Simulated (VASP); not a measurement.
All values below come from vdW-DF-cx, VASP's PBE PAW potentials (set 64) (plane waves; VASP 6.6.1).

VASP ran on this input.

### POSCAR
```
Eu
1
   -2.1460208083     2.1460208083     2.1460208083
    2.1460208083    -2.1460208083     2.1460208083
    2.1460208083     2.1460208083    -2.1460208083
Eu
1
Direct
  0.0000000000   0.0000000000   0.0000000000
```

**INCAR**
```
# general
SYSTEM    =  Eu
PREC      =  Accurate
ENCUT     =  520
LREAL     =  .False.
LASPH     =  .True.
ICHARG    =  11

# electronic loop
EDIFF     =  1E-7
NELM      =  100
ALGO      =  Normal
LMAXMIX   =  6

# smearing
ISMEAR    =  0
SIGMA     =  0.05

# functional
GGA       =  CX
LUSE_VDW  =  .True.
AGGAC     =  0.0

# output
LWAVE     =  .False.
LCHARG    =  .False.
LORBIT    =  11
```

KPOINTS:
```
k-points along high-symmetry lines
15
Line-mode
Reciprocal
  0.000000   0.000000   0.000000 ! GAMMA
  0.500000  -0.500000   0.500000 ! H

  0.500000  -0.500000   0.500000 ! H
  0.000000  -0.000000   0.500000 ! N

  0.000000  -0.000000   0.500000 ! N
  0.000000   0.000000   0.000000 ! GAMMA

  0.000000   0.000000   0.000000 ! GAMMA
  0.250000   0.250000   0.250000 ! P

  0.250000   0.250000   0.250000 ! P
  0.500000  -0.500000   0.500000 ! H

  0.250000   0.250000   0.250000 ! P
  0.000000  -0.000000   0.500000 ! N
```

POTCAR, in this order: Eu_2 (PBE.64 set). Program: vasp_std. Read from the step before: CHGCAR.

The resulting files:

OSZICAR:
```
       N       E                     dE             d eps       ncg     rms          rms(c)
DAV:   1     0.132049432082E+02    0.13205E+02   -0.39099E+03  1448   0.834E+02
DAV:   2     0.232196662345E+00   -0.12973E+02   -0.12401E+02  1928   0.109E+02
DAV:   3     0.242919723547E-02   -0.22977E+00   -0.22331E+00  1992   0.108E+01
DAV:   4    -0.834225146889E-03   -0.32634E-02   -0.32634E-02  2240   0.138E+00
DAV:   5    -0.838642810152E-03   -0.44177E-05   -0.44177E-05  2064   0.613E-02
DAV:   6    -0.838651762422E-03   -0.89523E-08   -0.88663E-08  2200   0.319E-03
   1 F= -.83865176E-03 E0= -.59322642E-03  d E =-.490851E-03
```

OUTCAR:
```
 val. band max:        2.0479902964   @ k =   0.2857  -0.2857   0.5000

 cond. band min:       2.1218239316   @ k =   0.1964   0.1964   0.1964



 k-point     1 :       0.0000    0.0000    0.0000
  band No.  band energies     occupation
      1     -16.2929      2.00000
      2     -16.2929      2.00000
      3     -16.2929      2.00000
      4      -1.9142      2.00000
      5       4.7185      0.00000
      6       4.7185      0.00000
      7       4.7185      0.00000
      8       6.5833      0.00000

 k-point     2 :       0.0357   -0.0357    0.0357
  band No.  band energies     occupation
      1     -16.3051      2.00000
      2     -16.2981      2.00000
      3     -16.2981      2.00000
      4      -1.8476      2.00000
      5       4.6939      0.00000
      6       4.6939      0.00000
      7       4.7516      0.00000
      8       6.4207      0.00000

 k-point     3 :       0.0714   -0.0714    0.0714
  band No.  band energies     occupation
      1     -16.3400      2.00000
      2     -16.3135      2.00000
      3     -16.3135      2.00000
      4      -1.6513      2.00000
      5       4.6316      0.00000
      6       4.6316      0.00000
      7       4.8505      0.00000
      8       5.9990      0.00000

 k-point     4 :       0.1071   -0.1071    0.1071
  band No.  band energies     occupation
      1     -16.3925      2.00000
      2     -16.3385      2.00000
      3     -16.3385      2.00000
      4      -1.3361      2.00000
      5       4.5591      0.00000
      6       4.5591      0.00000
      7       5.0139      0.00000
      8       5.4398      0.00000

 k-point     5 :       0.1429   -0.1429    0.1429
  band No.  band energies     occupation
      1     -16.4557      2.00000
      2     -16.3720      2.00000
      3     -16.3720      2.00000
      4      -0.9192      2.00000
      5       4.5078      0.00000
      6       4.5078      0.00000
      7       4.8328      0.00000
      8       5.2399      0.00000
...
```

The 4f electrons are frozen in the core of the lanthanide potential, so the 4f levels and their magnetism are missing. Eu is a metal: the "val. band max" and "cond. band min" lines give only the highest filled and lowest empty levels among the sampled k-points, not the edges of a band gap. The density is held fixed in this step, so its total energy and stress have no physical meaning.

The compound is Eu in the bcc structure. It was relaxed first, which changed the volume by -18 %.
